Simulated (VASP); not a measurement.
Data:

```xyz
2
Lattice="0.0000 2.2218 2.2672 2.2218 0.0000 2.2672 2.2218 2.2218 0.0000" Properties=species:S:1:pos:R:3 pbc="T T T"
Hf     0.0000     0.0000     0.0000
N      2.2218     2.2218     2.2672
```

The numbers are results of PBE GGA, VASP's PBE PAW potentials (set 64) (plane waves; VASP), not measurements. Numerical set-up: 600 eV cut-off, 14×14×14 Γ-centred mesh, first-order Methfessel-Paxton smearing of 0.10 eV, potentials Hf_pv N.

Unless said otherwise, spin-orbit coupling is left out, though it shifts the bands of the heavy elements here.

### Question
Estimate the energy per atom (σ→0), pressure, band gap (on the k-mesh) with the smallest direct gap where there is one.

### Answer

| Quantity | Value |
|---|---|
| band gap (on the k-mesh) | none (metal, semimetal or under 0.01 eV) |
| energy per atom (σ→0) | -10855 meV/atom |
| pressure | 12.15 GPa |

The compound is HfN in the rock salt structure. This cell was strained or had an atom moved on purpose. The electron count is odd and the run is not spin-polarised, which forces a metal.
